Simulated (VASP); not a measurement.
These are PBE GGA, VASP's PBE PAW potentials (set 64) (plane waves; VASP 6.6.1) values and carry that method's errors.

VASP input:

**INCAR**
```
ALGO  =  Normal
EDIFF  =  1E-7
ENCUT  =  520
GGA  =  PE
ICHARG  =  11
ISMEAR  =  0
LASPH  =  .TRUE.
LCHARG  =  .FALSE.
LMAXMIX  =  6
LORBIT  =  11
LREAL  =  .FALSE.
LWAVE  =  .FALSE.
NELM  =  100
PREC  =  Accurate
SIGMA  =  0.05
SYSTEM  =  GdN
```

### POSCAR
```
GdN
3.5213920
  0.0000000000   0.7071067351   0.7071067351
  0.7071067351   0.0000000000   0.7071067351
  0.7071067351   0.7071067351   0.0000000000
Gd N
1 1
Cart
  0.0000000000   0.0000000000   0.0000000000
  0.7071067351   0.7071067351   0.7071067351
```

KPOINTS:
```
k-points along high-symmetry lines
15
Line-mode
Reciprocal
  0.000000   0.000000   0.000000 ! GAMMA
  0.500000   0.000000   0.500000 ! X

  0.500000   0.000000   0.500000 ! X
  0.625000   0.250000   0.625000 ! U

  0.375000   0.375000   0.750000 ! K
  0.000000   0.000000   0.000000 ! GAMMA

  0.000000   0.000000   0.000000 ! GAMMA
  0.500000   0.500000   0.500000 ! L

  0.500000   0.500000   0.500000 ! L
  0.500000   0.250000   0.750000 ! W

  0.500000   0.250000   0.750000 ! W
  0.500000   0.000000   0.500000 ! X
```

POTCAR, in this order: Gd_3 N (PBE.64 set). Program: vasp_std. Read from the step before: CHGCAR.

The run wrote:

### OSZICAR
```
       N       E                     dE             d eps       ncg     rms          rms(c)
DAV:   1     0.405571221934E+02    0.40557E+02   -0.68399E+03  1980   0.117E+03
DAV:   2    -0.107625730459E+02   -0.51320E+02   -0.47708E+02  2421   0.230E+02
DAV:   3    -0.136258682102E+02   -0.28633E+01   -0.26390E+01  2816   0.391E+01
DAV:   4    -0.136957871090E+02   -0.69919E-01   -0.66235E-01  2660   0.452E+00
DAV:   5    -0.136976853911E+02   -0.18983E-02   -0.18797E-02  2566   0.627E-01
DAV:   6    -0.136977655627E+02   -0.80172E-04   -0.80112E-04  2769   0.836E-02
DAV:   7    -0.136977670055E+02   -0.14428E-05   -0.14422E-05  2558   0.121E-02
DAV:   8    -0.136977670328E+02   -0.27308E-07   -0.27418E-07  2403   0.156E-03
   1 F= -.13697767E+02 E0= -.13695606E+02  d E =-.432211E-02
```

**OUTCAR**
```
 val. band max:        3.9860302676   @ k =   0.4643   0.0000   0.4643

 cond. band min:       4.0204035233   @ k =   0.5089   0.0179   0.5089



 k-point     1 :       0.0000    0.0000    0.0000
  band No.  band energies     occupation
      1     -15.8070      2.00000
      2     -15.8070      2.00000
      3     -15.8070      2.00000
      4      -8.8735      2.00000
      5       3.9793      1.33155
      6       3.9793      1.33155
      7       3.9793      1.33154
      8       6.9751      0.00000
      9       6.9751      0.00000
     10       6.9751      0.00000
     11       7.6683      0.00000

 k-point     2 :       0.0357    0.0000    0.0357
  band No.  band energies     occupation
      1     -15.8267      2.00000
      2     -15.8118      2.00000
      3     -15.8118      2.00000
      4      -8.8395      2.00000
      5       3.7845      2.00000
      6       3.9495      1.79572
      7       3.9495      1.79572
      8       6.9098      0.00000
      9       7.0629      0.00000
     10       7.0629      0.00000
     11       7.7724      0.00000

 k-point     3 :       0.0714    0.0000    0.0714
  band No.  band energies     occupation
      1     -15.8832      2.00000
      2     -15.8258      2.00000
      3     -15.8258      2.00000
      4      -8.7433      2.00000
      5       3.3147      2.00000
      6       3.8726      1.99943
      7       3.8726      1.99943
      8       6.7267      0.00000
      9       7.3121      0.00000
     10       7.3121      0.00000
     11       7.9801      0.00000

 k-point     4 :       0.1071    0.0000    0.1071
  band No.  band energies     occupation
      1     -15.9692      2.00000
      2     -15.8484      2.00000
      3     -15.8484      2.00000
      4      -8.6012      2.00000
      5       2.7544      2.00000
      6       3.7749      2.00000
      7       3.7749      2.00000
      8       6.4568      0.00000
      9       7.6909      0.00000
     10       7.6909      0.00000
...
```

The 4f electrons are frozen in the core of the lanthanide potential, so 4f levels, which can set the real gap, and their magnetism are missing. The density is held fixed in this step, so its total energy and stress have no physical meaning.

The compound is GdN in the rock salt structure. The cell was not relaxed at this level. Without spin polarization, this run gives a metal: the "val. band max" and "cond. band min" lines only sort the levels on the path by their filling, and their difference is not a band gap.
